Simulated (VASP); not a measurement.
Output of a VASP run:

File OSZICAR:
```
       N       E                     dE             d eps       ncg     rms          rms(c)
DAV:   1     0.129815856818E+03    0.12982E+03   -0.89973E+03  1416   0.142E+03
DAV:   2    -0.378242958597E+01   -0.13360E+03   -0.12033E+03  1812   0.340E+02
DAV:   3    -0.941305651377E+01   -0.56306E+01   -0.56002E+01  1788   0.685E+01
DAV:   4    -0.958211291541E+01   -0.16906E+00   -0.16890E+00  2176   0.100E+01
DAV:   5    -0.958362523189E+01   -0.15123E-02   -0.15123E-02  1812   0.107E+00    0.625E+00
DAV:   6    -0.833191460350E+01    0.12517E+01   -0.44287E+00  1596   0.178E+01    0.354E+00
DAV:   7    -0.830252953263E+01    0.29385E-01   -0.12744E-01  1928   0.316E+00    0.211E+00
DAV:   8    -0.829779630362E+01    0.47332E-02   -0.58931E-02  1560   0.285E+00    0.212E-01
DAV:   9    -0.829963215156E+01   -0.18358E-02   -0.63599E-03  1940   0.660E-01    0.121E-01
DAV:  10    -0.830020333119E+01   -0.57118E-03   -0.92886E-04  1616   0.300E-01    0.616E-02
DAV:  11    -0.830034557156E+01   -0.14224E-03   -0.37600E-04  1544   0.157E-01    0.221E-02
DAV:  12    -0.830033508039E+01    0.10491E-04   -0.73774E-05  1832   0.709E-02    0.717E-03
DAV:  13    -0.830033474723E+01    0.33316E-06   -0.55290E-06  1588   0.232E-02    0.243E-03
DAV:  14    -0.830033479567E+01   -0.48437E-07   -0.43646E-07  1792   0.620E-03
   1 F= -.83003348E+01 E0= -.83003348E+01  d E =-.261007E-21
```

**OUTCAR**
```
------------------------ aborting loop because EDIFF is reached ----------------------------------------
  FORCE on cell =-STRESS in cart. coord.  units (eV):
  Direction    XX          YY          ZZ          XY          YZ          ZX
  --------------------------------------------------------------------------------------
  Total       -0.1813006     -0.1813006     -0.0753070      0.0000000      0.0000000     -0.0000000
  in kB       -7.1512485     -7.1512485     -2.9704183      0.0000000      0.0000000     -0.0000000
  external PRESSURE =      -5.7576384 kB  Pullay stress =       0.0000000 kB
  volume of cell :       40.62
      direct lattice vectors                 reciprocal lattice vectors
     0.000000000  2.737409757  2.710306690    -0.182654423  0.182654423  0.184480967
     2.737409757  0.000000000  2.710306690     0.182654423 -0.182654423  0.184480967
     2.737409757  2.737409757  0.000000000     0.182654423  0.182654423 -0.184480967
  FREE ENERGIE OF THE ION-ELECTRON SYSTEM (eV)
  ---------------------------------------------------
  free  energy   TOTEN  =        -8.3003347957 eV

  energy  without entropy=       -8.3003347957  energy(sigma->0) =       -8.30033480
```
(Selected blocks of OUTCAR.)

POSCAR:
```
KF
1
    0.0000000000     2.7374097574     2.7103066905
    2.7374097574     0.0000000000     2.7103066905
    2.7374097574     2.7374097574     0.0000000000
K F
1 1
Direct
  0.0000000000   0.0000000000   0.0000000000
  0.5000000000   0.5000000000   0.5000000000
```

Question: Reconstruct the remaining input files.

Answer: This is not unique; one that fits is the input of the run itself, PBE GGA, plane waves, VASP's PBE PAW potentials (set 64).

File KPOINTS:
```
Automatic mesh
0
Gamma
8 8 8
0 0 0
```

### INCAR
```
! general
SYSTEM = KF
PREC   = Accurate
ENCUT  = 600
LREAL  = F
LASPH  = T

! electronic loop
EDIFF  = 1E-7
NELM   = 100
ALGO   = Normal

! smearing
ISMEAR = 0
SIGMA  = 0.05

! functional
GGA    = PE

! ions
ISIF   = 2

! output
LWAVE  = F
LCHARG = F
```

POTCAR, in this order: K_sv F (PBE.64 set). Program: vasp_std.

The compound is KF in the rock salt structure. This cell was strained or had an atom moved on purpose.
